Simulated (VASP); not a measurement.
Here is the system:

```yaml
crystal:
  lattice:
    - [3.53997, 0.00000, 0.00000]
    - [-1.76999, 3.06571, 0.00000]
    - [0.00000, 0.00000, 11.94255]
  atoms:
    - { symbol: Mn, position: [0.33333, 0.66667, 0.12500], spin: 4.0 }
    - { symbol: Mn, position: [0.66667, 0.33333, 0.62500], spin: 4.0 }
    - { symbol: Mn, position: [0.66667, 0.33333, 0.87500], spin: 4.0 }
    - { symbol: Mn, position: [0.33333, 0.66667, 0.37500], spin: 4.0 }
    - { symbol: As, position: [0.00000, 0.00000, 0.00000] }
    - { symbol: As, position: [0.00000, 0.00000, 0.50000] }
    - { symbol: As, position: [0.33333, 0.66667, 0.75000] }
    - { symbol: As, position: [0.66667, 0.33333, 0.25000] }
```

These are PBE GGA, VASP's PBE PAW potentials (set 64) (plane waves; VASP) values and carry that method's errors. Run with 300 eV cut-off, 7×7×2 Γ-centred mesh, Gaussian smearing of 0.27 eV, potentials Mn_pv As.

At this cut-off the stress carries a Pulay error, which pulls relaxed volumes low. The moments were started parallel, and other spin orders were not tried in this run.

Predict the cell moment, energy per atom (σ→0), pressure, band gap (on the k-mesh) with the smallest direct gap where there is one.

- band gap (on the k-mesh) = none (metal, semimetal or under 0.01 eV)
- cell moment = 12.72 μB
- energy per atom (σ→0) = -6.960 eV/atom
- pressure = 15.8 kbar

Give the moment on each site (PAW-sphere projection).

```json
[
 {"site": "Mn1", "moment (μB)": "3.21"},
 {"site": "Mn2", "moment (μB)": "3.21"},
 {"site": "Mn3", "moment (μB)": "3.21"},
 {"site": "Mn4", "moment (μB)": "3.21"},
 {"site": "As5", "moment (μB)": "-0.09"},
 {"site": "As6", "moment (μB)": "-0.09"},
 {"site": "As7", "moment (μB)": "-0.12"},
 {"site": "As8", "moment (μB)": "-0.12"}
]
```

The absolute energy has meaning only against runs of the same code, potentials and settings.

The structure was generated: MnAs was put into an ordered model structure, which need not be its known phase. The cell was not relaxed at this level.
